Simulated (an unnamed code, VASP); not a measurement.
# Cross-check of Al2Os (Al-Os-Al stack, (111) layers) between VASP and the unnamed code, part 2 of 2

Aim: how closely do two programs agree when they are given the same cell, functional and k mesh? The cell is taken from a series of runs on this material, whose earlier steps may have relaxed, scaled, displaced or heated it; both programs get it as it stands.

VASP 6.6.1 and the unnamed code.

So far: Starting point; VASP: zone-centre phonons, LDA.

## Step 3: unnamed code: zone-centre phonons, LDA

Level of this step: the unnamed code beside VASP: Kohn-Sham DFT, plane waves, LDA (unnamed code).

The unnamed code runs on its PAW soft_1 files.

The same cell, functional (in two slightly different forms), mesh and smearing now go to the unnamed code, which takes its cutoff from its data sets.

Contents of input.yaml:

```yaml
crystal:
  lattice:
    - [2.7663729097, 0.0, 0.0]
    - [-1.3831864548, 2.3957492161, 0.0]
    - [0.0, 0.0, 32.6490652006]
  atoms:
    - { symbol: Al, position: [0.0, 0.0, 0.1743486352] }
    - { symbol: Os, position: [0.3333333333, 0.6666666667, 0.2362170234] }
    - { symbol: Al, position: [0.6666666667, 0.3333333333, 0.2980854116] }
  periodic: [true, true, false]
kpoints:
  mp_grid: { grid: [6, 6, 1] }
hamiltonian:
  xc: lda
  pseudopotentials: { kind: paw, paw: { folder: soft_1 }, xc_functional: pbe }
scf:
  occupations: { method: methfessel_paxton, width: 0.2 }
output:
  eigenvalues: true
phonons:
  method: dfpt
  qmesh: [2, 2, 1]
  temperatures: { t_max: 1000, t_step: 50 }
  qpath:
    path:
      - [0.0, 0.0, 0.0]
      - [0.5, 0.0, 0.0]
      - [0.33333333, 0.33333333, 0.0]
      - [0.0, 0.0, 0.0]
    npoints: 10
```

Launch:

```bash
> dft run input.yaml --threads 4 --pin off --max-ram 12288MiB --backend cpu --events-out ev --progress --plain --runs-dir out
```

Numbers of over 12 decimals in the logs are rounded to 6 here.

The program printed:

```text
Warning: crystal.symmetry: narrowed to the stabiliser of the run's FFT grids — unitary ops 12 → 6. A phonons.method: dfpt run fills in the rows of the dynamical matrix that it does not solve by its symmetry operations, which is exact only for operations that map its FFT grids onto themselves: filled in by any other, the frequencies could depend on the order in which like atoms are typed, or, by more than the grids' own error, on where the crystal sits among the grids' points. Excluded: 6 operations. The run can therefore solve more perturbations, solve them on more k-points, or both, and cost more. [rest of the remark cut]
Engine: dft, aarch64-unknown-linux-gnu
Pseudopotentials: kind: paw
Pseudopotential: Al, paw, valence charge 3, recommended cutoff 420 eV (normal), soft_1/Al.paw
Pseudopotential: Os, paw, valence charge 16, recommended cutoff 420 eV (normal), soft_1/Os.paw
Functional definition: SPW92
  exchange = slater_x
  correlation = pw_c
Crystal: 3 atoms, lattice volume = 216.383 Å³
Basis set: ecut = 420 eV, 4237 PW (Γ), exchange–correlation on 40×40×450 points (8 copies of the dense FFT grid, shifted against one another)
Bands: 15, of which v1, the nominal top of the filled ones, is band 11 counted from 1 (10 counted from 0)
Symmetry: 12 space group operations
k-points: 7 of 36 (irreducible under 6 space group operations, time reversal used)
Non-local potential: Al, projectors of the file, l = 0: 2, l = 1: 2, l = 2: 1
Non-local potential: Os, projectors of the file, l = 0: 3, l = 1: 2, l = 2: 2, l = 3: 1
PAW form: soft (Blöchl's): semilocal exchange-correlation on the pseudo side does not see the compensation charge
PAW frozen core: Al, regenerated for the run's functional, and the local potential with it (the file was generated under x = pbe(κ = 0.804, μ = 0.219515), c = pbe(β = 0.066725))
PAW frozen core: Os, regenerated for the run's functional, and the local potential with it (the file was generated under x = pbe(κ = 0.804, μ = 0.219515), c = pbe(β = 0.066725))
PAW one-centre angular grid: Al, 110 points (default); XC on 64 Gauss nodes
PAW one-centre angular grid: Os, 590 points (default); XC on 64 Gauss nodes
Initial density: superposition of atomic densities (neutral atoms: chi_scale 0, normalization atom)
Initial wavefunctions: pseudopotential atomic-orbital guess
Functional: x = slater, c = lda
SCF iter   1: F=—  HF=-12146.336096 eV  |F-HF|=—  |Δ(HF+E_count)|=         —  Δρ=2.52e-2  dr2=1.16e1  ethr=3.10e-3  ⟨swp⟩=15.3  Hψ=1170  notcnv=0
preconditioner: auto → LDOS  [insulator: Δε(μ)=0.338 eV  Ē_g=7.405 eV  σ=0.200 eV  W_gap=0.75  n_scr=18 (ndim 8)  ℏωp=9.4 eV  f_vac=0.718  D(μ)=2.75/eV (n_scr^D=14)  ε∞_Penn≈2.6  β→1.0]
SCF iter   2: F=—  HF=-12145.315639 eV  |F-HF|=—  |Δ(HF+E_count)|=    1.02e0  S|Δr|=    0.00e0  Δρ=2.41e-2  dr2=2.75e0  ethr=3.10e-3  ⟨swp⟩=4.6  Hψ=340  notcnv=0
SCF iter   3: F=—  HF=-12144.776245 eV  |F-HF|=—  |Δ(HF+E_count)|=   5.39e-1  S|Δr|=    0.00e0  Δρ=4.60e-3  dr2=6.35e-2  ethr=3.10e-3  ⟨swp⟩=4.6  Hψ=360  notcnv=0
SCF iter   4: F=—  HF=-12144.760050 eV  |F-HF|=—  |Δ(HF+E_count)|=   1.62e-2  S|Δr|=    0.00e0  Δρ=1.13e-3  dr2=4.44e-3  ethr=2.88e-4  ⟨swp⟩=2.6  Hψ=184  notcnv=0
SCF iter   5: F=—  HF=-12144.759522 eV  |F-HF|=—  |Δ(HF+E_count)|=   5.28e-4  S|Δr|=    0.00e0  Δρ=2.75e-4  dr2=1.83e-4  ethr=2.02e-5  ⟨swp⟩=3.4  Hψ=243  notcnv=0
SCF iter   6: F=—  HF=-12144.759523 eV  |F-HF|=—  |Δ(HF+E_count)|=   7.53e-7  S|Δr|=    0.00e0  Δρ=1.36e-4  dr2=5.82e-5  ethr=8.31e-7  ⟨swp⟩=4.0  Hψ=264  notcnv=0
SCF iter   7: F=—  HF=-12144.759522 eV  |F-HF|=—  |Δ(HF+E_count)|=   7.95e-7  S|Δr|=    0.00e0  Δρ=4.06e-5  dr2=2.15e-6  ethr=2.65e-7  ⟨swp⟩=3.0  Hψ=222  notcnv=0
SCF iter   8: F=—  HF=-12144.759504 eV  |F-HF|=—  |Δ(HF+E_count)|=   1.84e-5  S|Δr|=    0.00e0  Δρ=1.72e-5  dr2=5.13e-7  ethr=9.79e-9  ⟨swp⟩=3.6  Hψ=245  notcnv=0
SCF iter   9: F=—  HF=-12144.759503 eV  |F-HF|=—  |Δ(HF+E_count)|=   9.90e-8  S|Δr|=    0.00e0  Δρ=8.40e-7  dr2=1.65e-9  ethr=2.33e-9  ⟨swp⟩=3.9  Hψ=237  notcnv=0
SCF iter  10: F=—  HF=-12144.759503 eV  |F-HF|=—  |Δ(HF+E_count)|=   3.30e-9  S|Δr|=    0.00e0  Δρ=1.49e-7  dr2=9.90e-11  ethr=7.49e-12  ⟨swp⟩=4.4  Hψ=287  notcnv=0
SCF iter  11: F=-12144.759503 eV  HF=-12144.759503 eV  |F-HF|=8.55e-11  |Δ(HF+E_count)|=  7.68e-10  S|Δr|=    0.00e0  Δρ=5.26e-8  dr2=7.99e-12  ethr=1.00e-12  ⟨swp⟩=16.1  Hψ=1041  notcnv=0
SCF 1 converged in 11 iterations: F = -12144.759503 eV  dr2 = 7.99e-12
  greatest PAW one-centre occupation: 1.000 electrons in one spin orbital (limit 2), on the Os atom at site 1 (counted from 0), in its partial waves of l = 0
phonons: the bands overlap, so this run is a metal and interpolates without the dipole-dipole term. If the crystal is really an insulator or semiconductor, its LO-TO splitting is missing
NSCF: frozen V_eff on 7 k-points
NSCF: frozen V_eff on 13 k-points
DFPT response loops at q = (0, 0, 0) (fractional): preconditioner auto → none (partly filled bands, converged f_vac=0.729); β = 0.50; Broyden in place of MSR1
NSCF: frozen V_eff on 26 k-points
DFPT response loops at q = (0, -0.5, 0) (fractional): mixed as the last ones told, above
SCF converged after 11 iterations
Stability not checked: this state was not tested for a lower state beside it, because cold or Methfessel-Paxton smearing, or corrected tetrahedra, fill the levels in a way that the test cannot read (fill_not_monotonic; see scf.lower_state_search)
Free energy (F): -12144.759503 eV
Harris-Foulkes:  -12144.759503 eV  (|F-HF|=8.55e-11)
Internal energy: -12144.761532 eV  (E = F + TS)
E sigma→0 (E₀):  -12144.760011 eV
Entropy (-TS):   0.002029 eV (0.676 meV/atom)
Fermi energy:    -4.479776 eV
--- Per-component energies (eV) ---
  E_band       = -597.165700
  E_kinetic    = 541.197131
  E_local      = -46687.909665  (includes V_loc(G=0)·N_el)
  E_nonlocal   = 226.577366
  E_hartree    = 22946.604949
  E_xc         = -307.822199
  E_vxc        = -305.676447  (∫ρ·V_xc dr)
  E_paw        = -9673.622042  (= ΣΔE_a)
  E_vpaw       = -264.564690  (= ΣTr[D̂ρ^β])
  E_aug_tail   = 0.000460  (compensation charges beyond the density's cutoff)
  E_ewald      = 20809.738211
  E_core_change = 0.474256  (= ΣΔE_core)
  E_smearing   = 0.002029  (= −TS)
  E_closure    = -0.000000  (closes the sum)
  Σ components = -12144.759503   (vs F -12144.759503, Δ=0.00e0)
--- Band table (eV; the first three rows and the last of 7) ---
  k-point 0: bands = [... 7 lower, -7.1457, -6.9125, -6.9125, -6.2397, -4.2688, -4.2688, -1.1340, -0.6952]
  k-point 1: bands = [... 7 lower, -7.6628, -6.8127, -6.6624, -6.0180, -4.6070, -3.8657, -0.5350, 0.1918]
  k-point 2: bands = [... 7 lower, -7.5981, -6.9478, -5.5193, -5.2448, -3.7014, -3.0440, -1.2669, -0.1674]
  k-point 6: bands = [... 7 lower, -8.3958, -8.3749, -5.4421, -3.9001, -3.9001, -2.2019, -2.2019, -2.0708]
--- Phonons (Γ-DFPT): 6 representative perturbations + reference (Σ response iterations 28) ---
  ASR residual: 2.052e-4 → 0.000e0 eV/Å²; symmetrization residual: 5.496e-6 eV/Å²
  The last average, over the group as it would stand without the narrowing to the FFT grids, took up to 2.366e-6 eV/Å² of the zone centre's force constants
  ASR residual per site (eV/Å²): 7.08e-6 2.05e-4 2.25e-6
  Γ frequencies (cm⁻¹): 0.00 0.00 0.00 137.54 137.54 144.07 144.07 267.68 325.91
--- Phonons (arbitrary-q DFPT): 2 irreducible q on the 2×2×1 mesh ---
  q = [0.0000, 0.0000, 0.0000] (star 1, of the zone-centre solve; hermiticity 6.69e-7, symmetrization 6.68e-12, taken by the last average 1.44e-7): -0.00 -0.00 0.00 137.54 137.54 144.07 144.07 267.68 325.91
  q = [0.0000, -0.5000, 0.0000] (star 3, 9 solved perturbations on 13 of 36 k-point pairs; hermiticity 9.26e-7, symmetrization 7.43e-8, taken by the last average 9.15e-8): -105.67 123.78 160.73 217.87 226.57 251.26 283.26 328.76 365.64
  sum rule: each row above includes the acoustic sum rule's correction from the zone centre's row sums; it moved no ω² by more than (0.54 cm⁻¹)²
  mesh force constants: q→R imaginary residual 1.56e-17; ASR residual 2.052e-4 → 0.000e0 eV/Å²; symmetrization residual 1.066e-14 eV/Å²
  interpolated dispersion: 31 rows × 9 modes
  density of states and harmonic sums: on the 26×26×1 q-mesh, interpolated from the force constants of a 2×2×1 supercell (no non-analytic term)
  largest difference from the sums on the solved wave vectors: F 7.79e-2 eV, S 1.21e-4 and C_V 4.28e-5 eV/K
  zero-point energy: 0.112746 eV/cell   skipped modes (ω ≤ 0): 72, of them read as no rigid motion or as one in doubt: 69 (9.985e-1 modes/cell left out, lowest -122.77 cm⁻¹)   left out of the sums: 1.11e-1 of the cell's modes: C_V's classical limit lies that fraction below 3 k_B per atom; for a crystal, a wire or a layer, F and S can be off by more, and a phonons.interpolated_qmesh denser along its periods is the remedy for the sampling
```

The job ended after 25 s (4 threads of Arm Neoverse V1, shared host; peak memory 0.61 GiB).

## Step 4: Comparison

Known differences besides the potentials themselves: the unnamed code cuts the interaction across the vacuum, VASP repeats the sheet without a dipole correction; VASP's run holds the zone centre alone; the data sets hold 22 valence electrons in the unnamed code (on its PAW soft_1 files) and 14 in VASP; the cutoff is 420 eV in the unnamed code and 600 eV in VASP; VASP's log shows a relativistic correction to its local exchange, the unnamed code's none. Total energies have different zeros and are not compared.

Both answers:

```
                  quantity  unnamed  VASP  difference
optical mode 1 to 2 (cm⁻¹)   137.5  137.5     +0.03 %
optical mode 3 to 4 (cm⁻¹)   144.1  144.5     -0.31 %
     optical mode 5 (cm⁻¹)   267.7  271.4     -1.36 %
     optical mode 6 (cm⁻¹)   325.9  327.2     -0.39 %
```

Modes are paired by rising frequency, not by their patterns, so a pair may set unlike modes beside each other; they are those without the splitting of longitudinal modes. Where the cell holds vacuum, a pressure given here is an average over it and none of the material.

## Step 5: Outcome

| Quantity | Value |
| --- | --- |
| r.m.s. difference of the optical zone-centre modes, each program's sorted by frequency (zone-centre phonons, LDA) | 1.6 cm⁻¹ |
| difference in optical mode 5 (zone-centre phonons, LDA) | -1.4 % |

In words: The r.m.s. difference of the optical zone-centre modes, each program's sorted by frequency is 1.6 cm⁻¹ (zone-centre phonons, LDA). The data sets hold unlike numbers of valence electrons (22 in the unnamed code and 14 in VASP), so part of the differences may come from the potentials. Among the rows given in per cent, the largest difference of the zone-centre phonons, LDA pair is in optical mode 5, -1.4 %. Such differences can come from data sets, numerical settings and the points named under the comparisons, not from the functional's error against experiment.

[Lines on the potential files, build, host, timing and source positions are cut from VASP's logs without a mark.]

[Logs are printed without paths, hosts, clocks, repeated set-up lines and the standing remarks that a program may print on its own settings, such as how far it seeks lower states.]

[Hosts, paths, dates, database ids (printed as entryN), source tags and the programs' standing remarks are cut or masked in the printed files.]

[VASP runs that did not converge can be left out without a line of their own.]
